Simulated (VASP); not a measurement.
These are PBE GGA, VASP's PBE PAW potentials (set 64) (plane waves; VASP) values and carry that method's errors.

The input files of a VASP run:

### POSCAR
```
InSb
1
    0.0000000000     3.3163907709     3.3163907709
    3.3163907709     0.0000000000     3.3163907709
    3.3163907709     3.3163907709     0.0000000000
In Sb
1 1
Direct
  0.0000000000   0.0000000000   0.0000000000
  0.2500000000   0.2500000000   0.2500000000
```

**INCAR**
```
SYSTEM = InSb
PREC = Accurate
ENCUT = 480
EDIFF = 1E-7
NELM = 100
ALGO = Normal
LREAL = .FALSE.
LASPH = .TRUE.
ISMEAR = 1
SIGMA = 0.1
GGA = PE
LMAXMIX = 4
LWAVE = .FALSE.
LCHARG = .FALSE.
ISIF = 3
IBRION = 2
NSW = 40
EDIFFG = -0.01
PSTRESS = 50
```

### KPOINTS
```
Automatic mesh
0
Gamma
10 10 10
0 0 0
```

POTCAR, in this order: In_d Sb (PBE.64 set). Program: vasp_std.

Energy and stress use the plane-wave basis of the starting cell. Unless said otherwise, spin-orbit coupling is left out, though it shifts the bands of the heavy elements here.

What does the run give for the energy per atom (σ→0), volume per atom, band gap (on the k-mesh)?

```
Quantity                                                    Result
------------------------  ----------------------------------------
energy per atom (σ→0)                               -3.425 eV/atom
band gap (on the k-mesh)  none (metal, semimetal or under 0.01 eV)
volume per atom                                      32.86 Å³/atom
```

### OSZICAR
```
...
DAV:   5    -0.685048377750E+01    0.18993E-02   -0.15451E-03  1488   0.327E-01    0.310E-01
DAV:   6    -0.685020400311E+01    0.27977E-03   -0.53126E-04  1437   0.270E-01    0.406E-02
DAV:   7    -0.685021280375E+01   -0.88006E-05   -0.51325E-05  1615   0.136E-01    0.278E-02
DAV:   8    -0.685021589797E+01   -0.30942E-05   -0.18722E-05  1432   0.803E-02    0.449E-03
DAV:   9    -0.685021521532E+01    0.68265E-06   -0.67922E-07  1470   0.910E-03    0.165E-03
DAV:  10    -0.685021499386E+01    0.22146E-06   -0.64020E-08  1011   0.271E-03    0.984E-04
DAV:  11    -0.685021489864E+01    0.95215E-07   -0.40742E-08   916   0.204E-03
   3 F= -.47991814E+01 E0= -.47992083E+01  d E =-.123498E+00
```

The compound is InSb in the zinc blende structure. This run relaxes it under an external pressure of 5 GPa. Symmetry was kept, so distortions that lower it aren't found.
